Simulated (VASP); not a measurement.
# MgV2O4 (Magnesiocoulsonite): structure and properties in VASP

What structure does MgV2O4 (Magnesiocoulsonite) take at this level, and what are its properties? The steps: relaxing cell and atoms (PBEsol + U), second relaxation, density, ELF and potential (PBEsol + U), band structure (PBEsol + U), total and projected DOS (PBEsol + U), vibrations at Γ (PBEsol + U) and optical spectrum (PBEsol + U). The start is a cell from a database of measured crystal structures.

Calculated with VASP 6.6.1; PBEsol, DFT+U (V d 4 eV), spin-polarised from a ferromagnetic start; plane waves and PAW (Mg, V_sv, O).

### Step 1. The structure

Before any relaxation, the start is as follows. The structure is cubic, space group Fd-3m (No. 227). The conventional cell has a = 8.420 Å, b = 8.420 Å, c = 8.420 Å, α = 90.00°, β = 90.00°, γ = 90.00°. Mg has 4 O at 1.95 Å nearest. Nearest to V lie 6 O at 2.03 Å. O has 1 Mg at 1.95 Å and 3 V at 2.03 Å nearest. Farther neighbours and most contacts between anions are not listed.

As a file:

```xyz
14
Lattice="0.0000 4.2100 4.2100 4.2100 0.0000 4.2100 4.2100 4.2100 0.0000" Properties=species:S:1:pos:R:3 pbc="T T T"
Mg    0.0000    0.0000    0.0000
Mg    2.1050    2.1050    2.1050
V     5.2625    5.2625    5.2625
V     5.2625    3.1575    3.1575
V     3.1575    3.1575    5.2625
V     3.1575    5.2625    3.1575
O     3.2333    3.2333    3.2333
O     7.2917    5.3383    5.3383
O     5.1867    5.1867    3.2333
O     5.3383    7.2917    5.3383
O     3.2333    5.1867    5.1867
O     7.2917    7.2917    7.2917
O     5.1867    3.2333    5.1867
O     5.3383    5.3383    7.2917
```

### Step 2. Relaxing cell and atoms (PBEsol + U)

Properties are meant for the cell that this level of theory prefers, so cell and atoms are relaxed first (ISIF = 3) until forces and stress are small; EDIFFG sets the threshold. PBEsol restores the gradient expansion of exchange and is tuned for the cells of solids. A Hubbard U penalises fractional filling of the localised shell, which semilocal functionals favour.

Contents of INCAR:

```
SYSTEM = MgV2O4
PREC = Accurate
ENCUT = 520
EDIFF = 1E-06
NELM = 100
ISMEAR = 0
SIGMA = 0.05
LREAL = .FALSE.
ALGO = Normal
GGA = PS
NBANDS = 78
ISPIN = 2
MAGMOM = 0 0 2 2 2 2 0 0 0 0 0 0 0 0
LDAU = .TRUE.
LDAUTYPE = 2
LDAUL = -1 2 -1
LDAUU = 0 4 0
LDAUJ = 0 0 0
LDAUPRINT = 1
LASPH = .TRUE.
LMAXMIX = 4
LORBIT = 11
LWAVE = .FALSE.
LCHARG = .FALSE.
KPAR = 8
IBRION = 2
NSW = 60
ISIF = 3
EDIFFG = -0.01
```

Contents of POSCAR:

```
MgV2O4
1.0
    0.0000000000      4.2100000000      4.2100000000
    4.2100000000      0.0000000000      4.2100000000
    4.2100000000      4.2100000000      0.0000000000
Mg V O
2 4 8
Direct
    0.0000000000      0.0000000000      0.0000000000
    0.2500000000      0.2500000000      0.2500000000
    0.6250000000      0.6250000000      0.6250000000
    0.1250000000      0.6250000000      0.6250000000
    0.6250000000      0.6250000000      0.1250000000
    0.6250000000      0.1250000000      0.6250000000
    0.3840000000      0.3840000000      0.3840000000
    0.4020000000      0.8660000000      0.8660000000
    0.3840000000      0.3840000000      0.8480000000
    0.8660000000      0.4020000000      0.8660000000
    0.8480000000      0.3840000000      0.3840000000
    0.8660000000      0.8660000000      0.8660000000
    0.3840000000      0.8480000000      0.3840000000
    0.8660000000      0.8660000000      0.4020000000
```

Contents of KPOINTS:

```
Automatic mesh
0
Gamma
5 5 5
0 0 0
```

PAW data sets: Mg, V_sv and O (PBE family, release 64).

Started as:

```
> mpirun -np 8 vasp_std
```

What it wrote:

```text
[banner, memory and clock lines left out]
running    8 mpi-ranks, on    1 nodes
 distrk:  each k-point on    1 cores,    8 groups
 distr:  one band on    1 cores,    1 groups

 POSCAR found type information on POSCAR MgV O
 POSCAR found :  3 types and      14 ions
|                                                                             |
|           W    W    AA    RRRRR   N    N  II  N    N   GGGG   !!!           |
|           W    W   A  A   R    R  NN   N  II  NN   N  G    G  !!!           |
|           W    W  A    A  R    R  N N  N  II  N N  N  G       !!!           |
|           W WW W  AAAAAA  RRRRR   N  N N  II  N  N N  G  GGG   !            |
|           WW  WW  A    A  R   R   N   NN  II  N   NN  G    G                |
|           W    W  A    A  R    R  N    N  II  N    N   GGGG   !!!           |
|                                                                             |
|     For optimal performance we recommend to set                             |
|       NCORE = 2 up to number-of-cores-per-socket                            |
|     NCORE specifies how many cores store one orbital (NPAR=cpu/NCORE).      |
|     This setting can greatly improve the performance of VASP for DFT.       |
|     The default, NCORE=1 might be grossly inefficient on modern             |
|     multi-core architectures or massively parallel machines. Do your        |
|     Unfortunately you need to use the default for GW and RPA                |
|     calculations (for HF NCORE is supported but not extensively tested      |
|     yet).                                                                   |
|                                                                             |

|                                                                             |
|               ----> ADVICE to this user running VASP <----                  |
|                                                                             |
|     You enforced a specific xc type in the INCAR file but a different       |
|     [... a line on the potential file left out ...]
|     I HOPE YOU KNOW WHAT YOU ARE DOING!                                     |
|                                                                             |

 LDA part: xc-table for (Slater+PW92), standard interpolation
 POSCAR, INCAR and KPOINTS ok, starting setup
 FFT: planning ... GRIDC
 FFT: planning ... GRID_SOFT
 FFT: planning ... GRID
 WAVECAR not read
 entering main loop
       N       E                     dE             d eps       ncg     rms          rms(c)
DAV:   1     0.136661732846E+04    0.13666E+04   -0.56939E+04  3272   0.141E+03
DAV:   2    -0.491463959847E+01   -0.13715E+04   -0.12924E+04  3250   0.451E+02
DAV:   3    -0.124176997970E+03   -0.11926E+03   -0.11622E+03  3520   0.145E+02
DAV:   4    -0.126727783658E+03   -0.25508E+01   -0.25303E+01  3506   0.219E+01
DAV:   5    -0.126758889512E+03   -0.31106E-01   -0.31076E-01  3570   0.245E+00    0.514E+01
DAV:   6    -0.107596753753E+03    0.19162E+02   -0.13268E+02  3886   0.616E+01    0.243E+01
DAV:   7    -0.105784721279E+03    0.18120E+01   -0.20591E+01  3312   0.340E+01    0.188E+01
DAV:   8    -0.106046494418E+03   -0.26177E+00   -0.17751E+00  3470   0.611E+00    0.104E+01
DAV:   9    -0.106088555257E+03   -0.42061E-01   -0.73444E-01  3554   0.528E+00    0.170E+00
DAV:  10    -0.106084953193E+03    0.36021E-02   -0.15884E-01  3372   0.265E+00    0.156E+00
DAV:  11    -0.106096816542E+03   -0.11863E-01   -0.12940E-02  3368   0.638E-01    0.471E-01
DAV:  12    -0.106099768851E+03   -0.29523E-02   -0.29489E-03  3436   0.281E-01    0.224E-01
DAV:  13    -0.106100305114E+03   -0.53626E-03   -0.11409E-03  3456   0.210E-01    0.101E-01
DAV:  14    -0.106100349307E+03   -0.44193E-04   -0.17441E-04  3498   0.665E-02    0.590E-02
DAV:  15    -0.106100357268E+03   -0.79612E-05   -0.34730E-05  3424   0.278E-02    0.156E-02
DAV:  16    -0.106100359924E+03   -0.26563E-05   -0.45526E-06  2946   0.103E-02    0.121E-02
DAV:  17    -0.106100360545E+03   -0.62119E-06   -0.12652E-06  2352   0.741E-03
   1 F= -.10610036E+03 E0= -.10609771E+03  d E =-.106100E+03  mag=     8.0001
 curvature:   0.00 expect dE= 0.000E+00 dE for cont linesearch  0.000E+00
 trial: gam= 0.00000 g(F)=  0.337E-02 g(S)=  0.299E-01 ort = 0.000E+00 (trialstep = 0.100E+01)
 search vector abs. value=  0.333E-01
 bond charge predicted
       N       E                     dE             d eps       ncg     rms          rms(c)
DAV:   1    -0.106422567768E+03   -0.32221E+00   -0.80376E+00  3250   0.165E+01    0.493E+00
DAV:   2    -0.106127724679E+03    0.29484E+00   -0.75302E-01  3376   0.556E+00    0.167E+00
DAV:   3    -0.106110409870E+03    0.17315E-01   -0.13884E-01  3386   0.143E+00    0.823E-01
DAV:   4    -0.106108450678E+03    0.19592E-02   -0.70540E-03  3456   0.629E-01    0.267E-01
DAV:   5    -0.106107834675E+03    0.61600E-03   -0.18076E-03  3336   0.177E-01    0.156E-01
DAV:   6    -0.106107616369E+03    0.21831E-03   -0.35193E-04  3558   0.103E-01    0.428E-02
DAV:   7    -0.106107611156E+03    0.52124E-05   -0.12134E-04  3448   0.467E-02    0.185E-02
DAV:   8    -0.106107611175E+03   -0.18581E-07   -0.38395E-06  3102   0.101E-02
   2 F= -.10610761E+03 E0= -.10610492E+03  d E =-.725063E-02  mag=     8.0000
[...]
3 F= -.10611101E+03 E0= -.10610833E+03  d E =-.106452E-01  mag=     8.0000
[...]
4 F= -.10611206E+03 E0= -.10610941E+03  d E =-.105486E-02  mag=     8.0000
 trial-energy change:   -0.001055  1 .order   -0.001099   -0.003127    0.000929
 step:   0.7043(harm=  0.7154)  dis= 0.00192  next Energy=  -106.112173 (dE=-0.117E-02)
 bond charge predicted
       N       E                     dE             d eps       ncg     rms          rms(c)
DAV:   1    -0.106112099747E+03   -0.38784E-04   -0.49073E-02  3196   0.736E-01    0.650E-02
DAV:   2    -0.106112167677E+03   -0.67930E-04   -0.99126E-04  3516   0.117E-01    0.586E-02
DAV:   3    -0.106112159285E+03    0.83920E-05   -0.12510E-05  3562   0.207E-02    0.298E-02
DAV:   4    -0.106112156435E+03    0.28507E-05   -0.12656E-05  3184   0.147E-02    0.121E-02
DAV:   5    -0.106112156776E+03   -0.34172E-06   -0.29657E-06  2854   0.674E-03
   5 F= -.10611216E+03 E0= -.10610950E+03  d E =-.115100E-02  mag=     8.0000
 curvature:  -0.39 expect dE=-0.116E-05 dE for cont linesearch -0.116E-05
 trial: gam=-0.02732 g(F)=  0.297E-05 g(S)=  0.304E-09 ort = 0.105E-03 (trialstep = 0.883E+00)
 search vector abs. value=  0.592E-08
 reached required accuracy - stopping structural energy minimisation
```

The job ended after 2.6 min (8 MPI ranks of AMD EPYC 9R45, shared host; peak memory 4.3 GiB; 20 min of CPU time).

Lines that name or quote the potential files are left out of all logs, and their timing lines are given in words.

(Part 1 of 8 ends here.)

[Lines on the potential files, build, host, timing and source positions are cut from VASP's logs without a mark.]

[Logs are printed without paths, hosts, clocks, repeated set-up lines and the standing remarks that a program may print on its own settings, such as how far it seeks lower states.]

[Hosts, paths, dates, database ids (printed as entryN), source tags and the programs' standing remarks are cut or masked in the printed files.]

[A measured line is paired with the nearest computed mode of its activity, which favours agreement.]

[In band tables of VASP the shares of atoms and orbitals are scaled to a sum of 1 inside the atoms' spheres.]
